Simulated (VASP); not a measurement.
Method: r2SCAN meta-GGA, VASP's PBE PAW potentials (set 64) (plane waves; VASP).

VASP input:

**INCAR**
```
! general
SYSTEM  = Mg(SbO3)2
PREC    = Accurate
ENCUT   = 520
LREAL   = Auto   ! projection in real space or not
LASPH   = .TRUE.

! electronic loop
EDIFF   = 1E-6
NELM    = 100   ! most electronic steps
ALGO    = Normal
LMAXMIX = 4   ! l cut-off of mixed one-centre charges
LMIXTAU = .TRUE.

! smearing
ISMEAR  = 0   ! Gaussian
SIGMA   = 0.05   ! width (eV)

! functional
METAGGA = R2SCAN

! ions
IBRION  = 2   ! conjugate gradients
NSW     = 60
ISIF    = 3
EDIFFG  = -0.02

! output
LWAVE   = .FALSE.
LCHARG  = .FALSE.
```

KPOINTS:
```
K-points
0
G
  4 4 3
```

POSCAR:
```
Mg(SbO3)2
1
    4.6784806317    -0.0000000000     0.0000000000
   -0.0000000000     4.6784806317     0.0000000000
    0.0000000000     0.0000000000     9.3189790951
Mg Sb O
2 4 12
Direct
  0.0000000000   0.0000000000   0.0000000000
  0.5000000000   0.5000000000   0.5000000000
  0.5000000000   0.5000000000   0.8325706186
  0.5000000000   0.5000000000   0.1674293814
  0.0000000000   0.0000000000   0.3325706186
  0.0000000000   0.0000000000   0.6674293814
  0.6973937710   0.6973937710   0.6711450001
  0.3026062290   0.3026062290   0.3288549999
  0.8026062290   0.1973937710   0.1711450001
  0.1973937710   0.8026062290   0.8288549999
  0.3026062290   0.3026062290   0.6711450001
  0.6973937710   0.6973937710   0.3288549999
  0.1973937710   0.8026062290   0.1711450001
  0.8026062290   0.1973937710   0.8288549999
  0.3092158377   0.3092158377   0.0000000000
  0.6907841623   0.6907841623   0.0000000000
  0.1907841623   0.8092158377   0.5000000000
  0.8092158377   0.1907841623   0.5000000000
```

POTCAR, in this order: Mg Sb O (PBE.64 set). Program: vasp_std.

The resulting files:

File OUTCAR:
```
 ion  position               nearest neighbor table
   1  0.000  0.000  0.000-  15 2.05  16 2.05  13 2.06  14 2.06   9 2.06  10 2.06   5 3.10   6 3.10
                             3 3.66   4 3.66   3 3.66   4 3.66   3 3.66   4 3.66   3 3.66   4 3.66
   2  0.500  0.500  0.500-  17 2.05  18 2.05  11 2.06  12 2.06   7 2.06   8 2.06   3 3.10   4 3.10
                             5 3.66   6 3.66   5 3.66   6 3.66   5 3.66   6 3.66   5 3.66   6 3.66
   3  0.500  0.500  0.833-   7 1.99  11 1.99  10 2.00  14 2.00  15 2.01  16 2.01   2 3.10   4 3.12
                             6 3.65   6 3.65   6 3.65   6 3.65   1 3.66   1 3.66   1 3.66   1 3.66
   4  0.500  0.500  0.167-   8 1.99  12 1.99   9 2.00  13 2.00  15 2.01  16 2.01   2 3.10   3 3.12
                             5 3.65   5 3.65   5 3.65   5 3.65   1 3.66   1 3.66   1 3.66   1 3.66
   5  0.000  0.000  0.333-   9 1.99  13 1.99  12 2.00   8 2.00  17 2.01  18 2.01   1 3.10   6 3.12
                             4 3.65   4 3.65   4 3.65   4 3.65   2 3.66   2 3.66   2 3.66   2 3.66
   6  0.000  0.000  0.667-  10 1.99  14 1.99  11 2.00   7 2.00  17 2.01  18 2.01   1 3.10   5 3.12
                             3 3.65   3 3.65   3 3.65   3 3.65   2 3.66   2 3.66   2 3.66   2 3.66
   7  0.697  0.697  0.671-   3 1.99   6 2.00   2 2.06
   8  0.303  0.303  0.329-   4 1.99   5 2.00   2 2.06
   9  0.803  0.197  0.171-   5 1.99   4 2.00   1 2.06
  10  0.197  0.803  0.829-   6 1.99   3 2.00   1 2.06
  11  0.303  0.303  0.671-   3 1.99   6 2.00   2 2.06
  12  0.697  0.697  0.329-   4 1.99   5 2.00   2 2.06
  13  0.197  0.803  0.171-   5 1.99   4 2.00   1 2.06
  14  0.803  0.197  0.829-   6 1.99   3 2.00   1 2.06
  15  0.309  0.309  0.000-   3 2.01   4 2.01   1 2.05
  16  0.691  0.691  0.000-   3 2.01   4 2.01   1 2.05
  17  0.191  0.809  0.500-   5 2.01   6 2.01   2 2.05
  18  0.809  0.191  0.500-   5 2.01   6 2.01   2 2.05
  LATTYP: Found a simple tetragonal cell.
 ALAT       =     4.6784806317
 C/A-ratio  =     1.9918815164
 Subroutine PRICEL returns:
 Original cell was already a primitive cell.
 Subroutine GETGRP returns: Found 16 space group operations
The static configuration has the point symmetry D_2h.
 The point group associated with its full space group is D_4h.
The dynamic configuration has the point symmetry D_2h.
 Subroutine INISYM returns: Found 16 space group operations
 Subroutine IBZKPT returns following result:
 Found     12 irreducible k-points:

 Following reciprocal coordinates:
            Coordinates               Weight
...
```

OSZICAR:
```
       N       E                     dE             d eps       ncg     rms          rms(c)
DAV:   1     0.685682748696E+03    0.68568E+03   -0.48734E+04  1424   0.158E+03
DAV:   2    -0.196888618761E+03   -0.88257E+03   -0.86410E+03  1786   0.347E+02
DAV:   3    -0.263899551744E+03   -0.67011E+02   -0.66398E+02  1624   0.115E+02
DAV:   4    -0.265222232643E+03   -0.13227E+01   -0.13177E+01  1600   0.172E+01
DAV:   5    -0.265261611727E+03   -0.39379E-01   -0.39330E-01  1656   0.288E+00    0.277E+01
DAV:   6    -0.231945290841E+03    0.33316E+02   -0.61355E+01  1522   0.292E+01    0.122E+01
DAV:   7    -0.219350236674E+03    0.12595E+02   -0.46643E+00  1616   0.114E+01    0.521E+00
DAV:   8    -0.228455614679E+03   -0.91054E+01   -0.25343E+00  1466   0.856E+00    0.245E+00
DAV:   9    -0.216230677099E+03    0.12225E+02   -0.28951E+00  1468   0.747E+00    0.145E+00
DAV:  10    -0.217702504988E+03   -0.14718E+01   -0.35326E-01  1596   0.321E+00    0.822E-01
DAV:  11    -0.218280705942E+03   -0.57820E+00   -0.89553E-02  1608   0.144E+00    0.333E-01
DAV:  12    -0.218789595759E+03   -0.50889E+00   -0.14909E-01  1420   0.261E+00    0.231E-01
DAV:  13    -0.218759584560E+03    0.30011E-01   -0.17569E-02  1460   0.830E-01    0.974E-02
DAV:  14    -0.218794901043E+03   -0.35316E-01   -0.12496E-02  1572   0.807E-01    0.706E-02
DAV:  15    -0.218794658345E+03    0.24270E-03   -0.68521E-04  1592   0.194E-01    0.181E-02
DAV:  16    -0.218795162124E+03   -0.50378E-03   -0.40680E-04  1494   0.154E-01    0.117E-02
DAV:  17    -0.218795231151E+03   -0.69027E-04   -0.42450E-05  1606   0.486E-02    0.489E-03
DAV:  18    -0.218795214083E+03    0.17068E-04   -0.10968E-05  1542   0.241E-02    0.543E-03
DAV:  19    -0.218795226782E+03   -0.12699E-04   -0.43020E-06  1332   0.168E-02    0.186E-03
DAV:  20    -0.218795231819E+03   -0.50373E-05   -0.10245E-06  1008   0.683E-03    0.621E-04
DAV:  21    -0.218795232264E+03   -0.44467E-06   -0.18946E-07   844   0.235E-03
   1 F= -.21879523E+03 E0= -.21879523E+03  d E =-.218795E+03
       N       E                     dE             d eps       ncg     rms          rms(c)
DAV:   1    -0.219161156070E+03   -0.36592E+00   -0.16681E+01  1428   0.220E+01    0.538E+00
DAV:   2    -0.218759549892E+03    0.40161E+00   -0.13906E+00  1482   0.554E+00    0.127E+00
DAV:   3    -0.218727133845E+03    0.32416E-01   -0.14169E-01  1506   0.169E+00    0.573E-01
DAV:   4    -0.218764936412E+03   -0.37803E-01   -0.13511E-02  1472   0.850E-01    0.378E-01
DAV:   5    -0.218765254941E+03   -0.31853E-03   -0.10176E-02  1408   0.676E-01    0.749E-02
DAV:   6    -0.218769927527E+03   -0.46726E-02   -0.54206E-03  1408   0.566E-01    0.394E-02
DAV:   7    -0.218771724290E+03   -0.17968E-02   -0.74026E-04  1576   0.205E-01    0.192E-02
DAV:   8    -0.218771780847E+03   -0.56557E-04   -0.69276E-05  1518   0.616E-02    0.136E-02
DAV:   9    -0.218771757882E+03    0.22965E-04   -0.43714E-05  1466   0.476E-02    0.612E-03
DAV:  10    -0.218771817307E+03   -0.59425E-04   -0.44931E-05  1440   0.492E-02    0.347E-03
DAV:  11    -0.218771825139E+03   -0.78324E-05   -0.17592E-06   964   0.892E-03    0.245E-03
DAV:  12    -0.218771823227E+03    0.19123E-05   -0.76097E-07   860   0.637E-03    0.761E-04
DAV:  13    -0.218771825553E+03   -0.23263E-05   -0.11796E-06   850   0.848E-03    0.367E-04
DAV:  14    -0.218771825756E+03   -0.20279E-06   -0.11874E-07   738   0.206E-03
   2 F= -.21877183E+03 E0= -.21877183E+03  d E =0.234065E-01
       N       E                     dE             d eps       ncg     rms          rms(c)
DAV:   1    -0.218946193687E+03   -0.17437E+00   -0.52911E+00  1432   0.123E+01    0.300E+00
DAV:   2    -0.218825759790E+03    0.12043E+00   -0.44029E-01  1484   0.312E+00    0.700E-01
DAV:   3    -0.218814213443E+03    0.11546E-01   -0.43690E-02  1500   0.906E-01    0.343E-01
DAV:   4    -0.218824101438E+03   -0.98880E-02   -0.33760E-03  1482   0.416E-01    0.235E-01
DAV:   5    -0.218821860767E+03    0.22407E-02   -0.36313E-03  1408   0.414E-01    0.408E-02
DAV:   6    -0.218825862499E+03   -0.40017E-02   -0.21473E-03  1404   0.368E-01    0.203E-02
DAV:   7    -0.218826250168E+03   -0.38767E-03   -0.18736E-04  1586   0.970E-02    0.110E-02
DAV:   8    -0.218826267766E+03   -0.17598E-04   -0.15500E-05  1528   0.284E-02    0.780E-03
DAV:   9    -0.218826249294E+03    0.18472E-04   -0.14266E-05  1476   0.263E-02    0.378E-03
DAV:  10    -0.218826271203E+03   -0.21909E-04   -0.18829E-05  1432   0.315E-02    0.212E-03
DAV:  11    -0.218826274836E+03   -0.36335E-05   -0.72066E-07   942   0.580E-03    0.148E-03
DAV:  12    -0.218826274421E+03    0.41499E-06   -0.30382E-07   752   0.399E-03
   3 F= -.21882627E+03 E0= -.21882627E+03  d E =-.310422E-01
       N       E                     dE             d eps       ncg     rms          rms(c)
DAV:   1    -0.218826857926E+03   -0.58309E-03   -0.61190E-01  1392   0.397E+00    0.193E-01
DAV:   2    -0.218827638191E+03   -0.78026E-03   -0.16359E-02  1602   0.597E-01    0.935E-02
DAV:   3    -0.218827516080E+03    0.12211E-03   -0.26120E-04  1608   0.121E-01    0.584E-02
DAV:   4    -0.218827240019E+03    0.27606E-03   -0.44850E-04  1446   0.126E-01    0.120E-02
DAV:   5    -0.218827281902E+03   -0.41883E-04   -0.40368E-04  1404   0.160E-01    0.655E-03
DAV:   6    -0.218827515298E+03   -0.23340E-03   -0.15463E-04  1412   0.837E-02    0.689E-03
DAV:   7    -0.218827515586E+03   -0.28821E-06   -0.46242E-06  1596   0.130E-02
   4 F= -.21882752E+03 E0= -.21882752E+03  d E =-.124117E-02
       N       E                     dE             d eps       ncg     rms          rms(c)
DAV:   1    -0.218827539591E+03   -0.24293E-04   -0.52405E-03  1396   0.368E-01    0.157E-02
DAV:   2    -0.218827543452E+03   -0.38605E-05   -0.14709E-04  1594   0.585E-02    0.944E-03
DAV:   3    -0.218827545640E+03   -0.21877E-05   -0.42802E-06  1376   0.164E-02    0.618E-03
DAV:   4    -0.218827538476E+03    0.71637E-05   -0.53193E-06  1410   0.149E-02    0.155E-03
DAV:   5    -0.218827541843E+03   -0.33672E-05   -0.66283E-06  1358   0.206E-02    0.719E-04
DAV:   6    -0.218827545475E+03   -0.36323E-05   -0.19896E-06   832   0.100E-02    0.488E-04
DAV:   7    -0.218827545753E+03   -0.27784E-06   -0.99041E-08   718   0.173E-03
   5 F= -.21882755E+03 E0= -.21882755E+03  d E =-.127133E-02
       N       E                     dE             d eps       ncg     rms          rms(c)
DAV:   1    -0.218827690684E+03   -0.14521E-03   -0.12639E-01  1392   0.181E+00    0.135E-01
DAV:   2    -0.218827703891E+03   -0.13207E-04   -0.37375E-03  1614   0.287E-01    0.724E-02
DAV:   3    -0.218827618562E+03    0.85329E-04   -0.14086E-04  1596   0.801E-02    0.362E-02
DAV:   4    -0.218827581370E+03    0.37192E-04   -0.11513E-04  1444   0.691E-02    0.826E-03
DAV:   5    -0.218827602568E+03   -0.21198E-04   -0.81030E-05  1410   0.700E-02    0.450E-03
DAV:   6    -0.218827642218E+03   -0.39650E-04   -0.24852E-05  1414   0.331E-02    0.327E-03
DAV:   7    -0.218827641452E+03    0.76609E-06   -0.13364E-06  1044   0.765E-03
   6 F= -.21882764E+03 E0= -.21882764E+03  d E =-.956983E-04
       N       E                     dE             d eps       ncg     rms          rms(c)
DAV:   1    -0.218827779331E+03   -0.13711E-03   -0.24016E-02  1392   0.792E-01    0.588E-02
DAV:   2    -0.218827777186E+03    0.21443E-05   -0.71386E-04  1614   0.125E-01    0.318E-02
DAV:   3    -0.218827759663E+03    0.17523E-04   -0.27558E-05  1580   0.367E-02    0.160E-02
DAV:   4    -0.218827751085E+03    0.85780E-05   -0.24275E-05  1436   0.319E-02    0.376E-03
DAV:   5    -0.218827755796E+03   -0.47113E-05   -0.17737E-05  1412   0.329E-02    0.198E-03
DAV:   6    -0.218827765281E+03   -0.94850E-05   -0.55981E-06  1336   0.160E-02    0.144E-03
DAV:   7    -0.218827765347E+03   -0.65723E-07   -0.26019E-07   794   0.338E-03
   7 F= -.21882777E+03 E0= -.21882777E+03  d E =-.219594E-03
```

OUTCAR:
```
------------------------ aborting loop because EDIFF is reached ----------------------------------------
  FORCE on cell =-STRESS in cart. coord.  units (eV):
  Direction    XX          YY          ZZ          XY          YZ          ZX
  --------------------------------------------------------------------------------------
  Total        0.0540779      0.0540779     -0.0371599     -0.0000000      0.0000000      0.0000000
  in kB        0.4303183      0.4303183     -0.2956951     -0.0000000      0.0000000      0.0000000
  external PRESSURE =       0.1883138 kB  Pullay stress =       0.0000000 kB
  volume of cell :      201.35
      direct lattice vectors                 reciprocal lattice vectors
     4.662841844 -0.000000000  0.000000000     0.214461488  0.000000000  0.000000000
    -0.000000000  4.662841844  0.000000000     0.000000000  0.214461488  0.000000000
     0.000000000  0.000000000  9.260609874     0.000000000  0.000000000  0.107984249
 POSITION                                       TOTAL-FORCE (eV/Angst)
 -----------------------------------------------------------------------------------
     -0.00000      4.66284      0.00000        -0.000000      0.000000      0.000000
      2.33142      2.33142      4.63030        -0.000000      0.000000      0.000000
      2.33142      2.33142      7.70848        -0.000000     -0.000000     -0.005335
      2.33142      2.33142      1.55213        -0.000000     -0.000000      0.005335
     -0.00000      4.66284      3.07818        -0.000000      0.000000     -0.005335
     -0.00000      4.66284      6.18243        -0.000000      0.000000      0.005335
      3.25590      3.25590      6.21966        -0.005557     -0.005557      0.007281
      1.40694      1.40694      3.04094         0.005557      0.005557     -0.007281
      3.73836      0.92448      1.58936         0.005557     -0.005557      0.007281
      0.92448      3.73836      7.67125        -0.005557      0.005557     -0.007281
      1.40694      1.40694      6.21966         0.005557      0.005557      0.007281
      3.25590      3.25590      3.04094        -0.005557     -0.005557     -0.007281
      0.92448      3.73836      1.58936        -0.005557      0.005557      0.007281
      3.73836      0.92448      7.67125         0.005557     -0.005557     -0.007281
      1.44384      1.44384      0.00000         0.004336      0.004336      0.000000
      3.21900      3.21900      0.00000        -0.004336     -0.004336     -0.000000
      0.88758      3.77526      4.63030        -0.004336      0.004336      0.000000
      3.77526      0.88758      4.63030         0.004336     -0.004336      0.000000
 -----------------------------------------------------------------------------------
    total drift:                                0.000000      0.000000      0.000000
  FREE ENERGIE OF THE ION-ELECTRON SYSTEM (eV)
  ---------------------------------------------------
  free  energy   TOTEN  =      -218.8277653470 eV

  energy  without entropy=     -218.8277653470  energy(sigma->0) =     -218.82776535

 reached required accuracy - stopping structural energy minimisation
```
(Selected blocks of OUTCAR.)

### CONTCAR
```
Mg(SbO3)2
   1.00000000000000
     4.6628418435759640   -0.0000000000000000    0.0000000000000000
    -0.0000000000000000    4.6628418435759640    0.0000000000000000
     0.0000000000000000    0.0000000000000000    9.2606098741629204
  Mg              Sb              O
     2     4    12
Direct
     0.0000000000000000    1.0000000000000000    0.0000000000000000
     0.5000000000000000    0.5000000000000000    0.5000000000000000
     0.5000000000000000    0.5000000000000000    0.8323948447994096
     0.5000000000000000    0.5000000000000000    0.1676051552005904
     0.0000000000000000    1.0000000000000000    0.3323948447994096
     0.0000000000000000    1.0000000000000000    0.6676051552005904
     0.6982648683731310    0.6982648683731310    0.6716258424594608
     0.3017351316268690    0.3017351316268690    0.3283741575405393
     0.8017351316268690    0.1982648683731309    0.1716258424594607
     0.1982648683731309    0.8017351316268690    0.8283741575405392
     0.3017351316268690    0.3017351316268690    0.6716258424594608
     0.6982648683731310    0.6982648683731310    0.3283741575405393
     0.1982648683731309    0.8017351316268690    0.1716258424594607
     0.8017351316268690    0.1982648683731309    0.8283741575405392
     0.3096485838963902    0.3096485838963902    0.0000000000000000
     0.6903514161036097    0.6903514161036097    0.0000000000000000
     0.1903514161036097    0.8096485838963903    0.5000000000000000
     0.8096485838963903    0.1903514161036097    0.5000000000000000
```

The structure comes from a computed database's MgO6Sb2 entry (P4_2/mnm); how it stands against other phases isn't given here. This run relaxes it. Symmetry was kept, so distortions that lower it aren't found. The start is the result of an earlier pass.
